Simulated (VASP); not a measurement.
Level of theory: PBE GGA, VASP's PBE PAW potentials (set 64) (plane waves; VASP).

Input for VASP

KPOINTS:
```
Automatic mesh
0
Gamma
11 11 11
0 0 0
```

### POSCAR
```
In
1
   -1.6297350000     1.6297350000     2.4929000000
    1.6297350000    -1.6297350000     2.4929000000
    1.6297350000     1.6297350000    -2.4929000000
In
1
Direct
  0.0000000000   0.0000000000   0.0000000000
```

INCAR:
```
# general
SYSTEM  = In
PREC    = Accurate
ENCUT   = 420   # plane-wave cut-off (eV)
LREAL   = .False.   # projection in real space or not
LASPH   = .True.   # aspherical one-centre terms

# electronic loop
EDIFF   = 1E-6   # SCF stop (eV)
NELM    = 100   # most electronic steps
ALGO    = Normal
LMAXMIX = 4

# smearing
ISMEAR  = -1
SIGMA   = 0.136   # width (eV)

# functional
GGA     = PE

# ions
IBRION  = 2   # conjugate gradients
NSW     = 50   # most ionic steps
ISIF    = 3
EDIFFG  = -0.01   # ionic stop

# output
LWAVE   = .False.
LCHARG  = .False.
```

POTCAR, in this order: In_d (PBE.64 set). Program: vasp_std.

What VASP printed:

**OSZICAR**
```
       N       E                     dE             d eps       ncg     rms          rms(c)
DAV:   1     0.653227091515E+02    0.65323E+02   -0.58101E+03  2530   0.140E+03
DAV:   2    -0.503490326626E-01   -0.65373E+02   -0.64327E+02  2554   0.266E+02
DAV:   3    -0.253805229158E+01   -0.24877E+01   -0.24758E+01  2964   0.621E+01
DAV:   4    -0.259208929391E+01   -0.54037E-01   -0.54020E-01  3196   0.906E+00
DAV:   5    -0.259447001227E+01   -0.23807E-02   -0.23807E-02  3146   0.161E+00    0.223E+00
DAV:   6    -0.257240437940E+01    0.22066E-01   -0.43016E-02  2904   0.457E+00    0.111E+00
DAV:   7    -0.256814257262E+01    0.42618E-02   -0.13836E-02  2960   0.241E+00    0.251E-01
DAV:   8    -0.256788372515E+01    0.25885E-03   -0.79373E-04  3164   0.562E-01    0.307E-02
DAV:   9    -0.256788912292E+01   -0.53978E-05   -0.13817E-05  3336   0.580E-02    0.139E-02
DAV:  10    -0.256788990387E+01   -0.78095E-06   -0.11228E-06  2060   0.128E-02
   1 F= -.25678899E+01 E0= -.25530557E+01  d E =-.256789E+01
       N       E                     dE             d eps       ncg     rms          rms(c)
DAV:   1    -0.278191109673E+01   -0.21402E+00   -0.56294E+00  2826   0.572E+01    0.263E+00
DAV:   2    -0.260140625407E+01    0.18050E+00   -0.38532E-01  2820   0.143E+01    0.100E+00
DAV:   3    -0.257437149611E+01    0.27035E-01   -0.98374E-02  3340   0.698E+00    0.336E-01
DAV:   4    -0.257359648280E+01    0.77501E-03   -0.14744E-03  2714   0.481E-01    0.206E-01
DAV:   5    -0.257309532026E+01    0.50116E-03   -0.77604E-04  2644   0.229E-01    0.524E-02
DAV:   6    -0.257310486139E+01   -0.95411E-05   -0.71524E-05  2868   0.741E-02    0.100E-02
DAV:   7    -0.257310525014E+01   -0.38875E-06   -0.18805E-06  2766   0.162E-02
   2 F= -.25731053E+01 E0= -.25579045E+01  d E =-.521535E-02
       N       E                     dE             d eps       ncg     rms          rms(c)
DAV:   1    -0.257391490376E+01   -0.81004E-03   -0.20007E-02  2840   0.326E+00    0.169E-01
DAV:   2    -0.257323943956E+01    0.67546E-03   -0.15102E-03  2826   0.901E-01    0.594E-02
DAV:   3    -0.257314368766E+01    0.95752E-04   -0.32590E-04  3298   0.404E-01    0.260E-02
DAV:   4    -0.257313865249E+01    0.50352E-05   -0.53681E-06  2654   0.260E-02    0.150E-02
DAV:   5    -0.257313502242E+01    0.36301E-05   -0.24870E-06  2632   0.122E-02    0.396E-03
DAV:   6    -0.257313443932E+01    0.58311E-06   -0.24526E-07  1358   0.472E-03
   3 F= -.25731344E+01 E0= -.25579083E+01  d E =-.524454E-02
       N       E                     dE             d eps       ncg     rms          rms(c)
DAV:   1    -0.257619800521E+01   -0.30630E-02   -0.80072E-02  2834   0.654E+00    0.334E-01
DAV:   2    -0.257350313704E+01    0.26949E-02   -0.59965E-03  2820   0.179E+00    0.118E-01
DAV:   3    -0.257312598995E+01    0.37715E-03   -0.13072E-03  3300   0.807E-01    0.512E-02
DAV:   4    -0.257311050373E+01    0.15486E-04   -0.20713E-05  2648   0.515E-02    0.302E-02
DAV:   5    -0.257310033803E+01    0.10166E-04   -0.10257E-05  2634   0.247E-02    0.791E-03
DAV:   6    -0.257309933014E+01    0.10079E-05   -0.11683E-06  2660   0.946E-03    0.123E-03
DAV:   7    -0.257309944782E+01   -0.11769E-06   -0.24010E-08  1326   0.207E-03
   4 F= -.25730994E+01 E0= -.25578211E+01  d E =-.520954E-02
       N       E                     dE             d eps       ncg     rms          rms(c)
DAV:   1    -0.257504786434E+01   -0.19485E-02   -0.48916E-02  2830   0.506E+00    0.266E-01
DAV:   2    -0.257336456378E+01    0.16833E-02   -0.37535E-03  2822   0.142E+00    0.921E-02
DAV:   3    -0.257314036438E+01    0.22420E-03   -0.78231E-04  3288   0.626E-01    0.422E-02
DAV:   4    -0.257313567954E+01    0.46848E-05   -0.13620E-05  2636   0.403E-02    0.231E-02
DAV:   5    -0.257313636661E+01   -0.68707E-06   -0.55191E-06  2636   0.185E-02
   5 F= -.25731364E+01 E0= -.25578991E+01  d E =-.524646E-02
       N       E                     dE             d eps       ncg     rms          rms(c)
DAV:   1    -0.257370251042E+01   -0.56683E-03   -0.17373E-02  2896   0.145E+00    0.117E-01
DAV:   2    -0.257342325949E+01    0.27925E-03   -0.39772E-04  3620   0.430E-01    0.764E-02
DAV:   3    -0.257325013191E+01    0.17313E-03   -0.20277E-04  3254   0.457E-01    0.213E-02
DAV:   4    -0.257325218102E+01   -0.20491E-05   -0.25615E-05  2722   0.624E-02    0.218E-02
DAV:   5    -0.257325228481E+01   -0.10379E-06   -0.11245E-06  1450   0.201E-02
   6 F= -.25732523E+01 E0= -.25579995E+01  d E =-.115918E-03
       N       E                     dE             d eps       ncg     rms          rms(c)
DAV:   1    -0.257763835805E+01   -0.43862E-02   -0.15656E-01  2872   0.436E+00    0.351E-01
DAV:   2    -0.257513879120E+01    0.24996E-02   -0.35569E-03  3616   0.124E+00    0.229E-01
DAV:   3    -0.257358327801E+01    0.15555E-02   -0.18053E-03  3242   0.136E+00    0.647E-02
DAV:   4    -0.257360066778E+01   -0.17390E-04   -0.23296E-04  2782   0.187E-01    0.666E-02
DAV:   5    -0.257360065979E+01    0.79906E-08   -0.12841E-05  3226   0.616E-02    0.549E-03
DAV:   6    -0.257360053848E+01    0.12131E-06   -0.30444E-07  1336   0.104E-02
   7 F= -.25736005E+01 E0= -.25583164E+01  d E =-.464172E-03
       N       E                     dE             d eps       ncg     rms          rms(c)
DAV:   1    -0.259044666553E+01   -0.16846E-01   -0.62994E-01  2856   0.874E+00    0.707E-01
DAV:   2    -0.258044244788E+01    0.10004E-01   -0.14275E-02  3510   0.222E+00    0.461E-01
DAV:   3    -0.257420213539E+01    0.62403E-02   -0.70789E-03  3184   0.259E+00    0.132E-01
DAV:   4    -0.257426826630E+01   -0.66131E-04   -0.90885E-04  2746   0.366E-01    0.135E-01
DAV:   5    -0.257426712138E+01    0.11449E-05   -0.54167E-05  3310   0.130E-01    0.624E-03
DAV:   6    -0.257426682466E+01    0.29671E-06   -0.16566E-06  1822   0.198E-02
   8 F= -.25742668E+01 E0= -.25589717E+01  d E =-.113046E-02
       N       E                     dE             d eps       ncg     rms          rms(c)
DAV:   1    -0.264004388675E+01   -0.65777E-01   -0.25531E+00  2830   0.176E+01    0.144E+00
DAV:   2    -0.259971547105E+01    0.40328E-01   -0.57700E-02  3206   0.381E+00    0.927E-01
DAV:   3    -0.257456474478E+01    0.25151E-01   -0.27509E-02  2992   0.428E+00    0.265E-01
DAV:   4    -0.257477651960E+01   -0.21177E-03   -0.31898E-03  2804   0.698E-01    0.268E-01
DAV:   5    -0.257477027097E+01    0.62486E-05   -0.22223E-04  3334   0.273E-01    0.146E-02
DAV:   6    -0.257476862418E+01    0.16468E-05   -0.81627E-06  3596   0.530E-02    0.985E-03
DAV:   7    -0.257476858041E+01    0.43765E-07   -0.67424E-07  1292   0.162E-02
   9 F= -.25747686E+01 E0= -.25591688E+01  d E =-.163221E-02
       N       E                     dE             d eps       ncg     rms          rms(c)
DAV:   1    -0.257501249981E+01   -0.24388E-03   -0.93639E-03  2820   0.108E+00    0.863E-02
DAV:   2    -0.257486482122E+01    0.14768E-03   -0.23056E-04  3666   0.341E-01    0.555E-02
DAV:   3    -0.257477209061E+01    0.92731E-04   -0.10297E-04  3356   0.339E-01    0.171E-02
DAV:   4    -0.257477266181E+01   -0.57119E-06   -0.12217E-05  2738   0.447E-02    0.154E-02
DAV:   5    -0.257477239838E+01    0.26342E-06   -0.64001E-07  1284   0.164E-02
  10 F= -.25747724E+01 E0= -.25591864E+01  d E =-.163603E-02
```

### OUTCAR
```
------------------------ aborting loop because EDIFF is reached ----------------------------------------
  FORCE on cell =-STRESS in cart. coord.  units (eV):
  Direction    XX          YY          ZZ          XY          YZ          ZX
  --------------------------------------------------------------------------------------
  Total        0.0092952      0.0092952      0.0090673     -0.0000000     -0.0000000      0.0000000
  in kB        0.5429677      0.5429677      0.5296559     -0.0000000     -0.0000000      0.0000000
  external PRESSURE =       0.5385304 kB  Pullay stress =       0.0000000 kB
  volume of cell :       27.43
      direct lattice vectors                 reciprocal lattice vectors
    -1.686087487  1.686087487  2.411982239     0.000000000  0.296544517  0.207298376
     1.686087487 -1.686087487  2.411982239     0.296544517  0.000000000  0.207298376
     1.686087487  1.686087487 -2.411982239     0.296544517  0.296544517  0.000000000
 POSITION                                       TOTAL-FORCE (eV/Angst)
 -----------------------------------------------------------------------------------
      0.00000     -0.00000      0.00000         0.000000      0.000000      0.000000
 -----------------------------------------------------------------------------------
    total drift:                               -0.000000      0.000000     -0.000000
  FREE ENERGIE OF THE ION-ELECTRON SYSTEM (eV)
  ---------------------------------------------------
  free  energy   TOTEN  =        -2.5747723984 eV

  energy  without entropy=       -2.5436004163  energy(sigma->0) =       -2.55918641

 reached required accuracy - stopping structural energy minimisation
```
(Selected blocks of OUTCAR.)

### CONTCAR
```
In
   1.00000000000000
    -1.6860874870463372    1.6860874870463372    2.4119822391357877
     1.6860874870463372   -1.6860874870463372    2.4119822391357886
     1.6860874870463372    1.6860874870463372   -2.4119822391357886
  In
     1
Direct
     0.0000000000000000    0.0000000000000000    0.0000000000000000
```

OUTCAR:
```
 val. band max:        6.9982933053   @ k =  -0.2727  -0.3636   0.0909

 cond. band min:       7.0295951922   @ k =  -0.3636   0.3636   0.2727


 Fermi energy:         6.9998027467

 k-point     1 :       0.0000    0.0000    0.0000
  band No.  band energies     occupation
      1      -7.6021      2.00000
      2      -7.5886      2.00000
      3      -7.5886      2.00000
      4      -7.4501      2.00000
      5      -7.4359      2.00000
      6      -2.2266      2.00000
      7      17.1391      0.00000
      8      17.1391      0.00000
      9      17.1669      0.00000
     10      18.4160      0.00000

 k-point     2 :       0.0909    0.0000   -0.0000
  band No.  band energies     occupation
      1      -7.5976      2.00000
      2      -7.5826      2.00000
      3      -7.5766      2.00000
      4      -7.4505      2.00000
      5      -7.4374      2.00000
      6      -2.0523      2.00000
      7      15.2117      0.00000
      8      16.8459      0.00000
      9      16.8579      0.00000
     10      18.1550      0.00000

 k-point     3 :       0.1818   -0.0000    0.0000
  band No.  band energies     occupation
      1      -7.6023      2.00000
      2      -7.5639      2.00000
      3      -7.5546      2.00000
      4      -7.4397      2.00000
      5      -7.4308      2.00000
      6      -1.5242      2.00000
      7      12.1982      0.00000
      8      16.2379      0.00000
      9      16.3078      0.00000
     10      18.0228      0.00000

 k-point     4 :       0.2727    0.0000    0.0000
  band No.  band energies     occupation
      1      -7.6156      2.00000
      2      -7.5640      2.00000
      3      -7.5523      2.00000
      4      -7.3971      2.00000
      5      -7.3949      2.00000
      6      -0.6339      2.00000
      7       9.3050      0.00000
      8      15.6616      0.00000
      9      15.7919      0.00000
     10      17.9096      0.00000

 k-point     5 :       0.3636    0.0000   -0.0000
...
```

Energy and stress use the plane-wave basis of the starting cell. Unless said otherwise, spin-orbit coupling is left out, though it shifts the bands of the heavy elements here.

The structure comes from a computed database's In entry; how it stands against other phases isn't given here. This run relaxes it. The body-centred tetragonal cell ends close to fcc, but the last steps towards it gain less than 2 meV. So small a gain can hang on the k-mesh and on the wide Fermi–Dirac smearing (0.136 eV), so the final axial ratio isn't a converged PBE value for indium. Symmetry was kept, so distortions that lower it aren't found. The run is one of a series of settings (EDIFFG = -0.01, ENCUT = 420, IBRION = 2, ISIF = 3, NSW = 50 against the base run), some of them coarse on purpose.
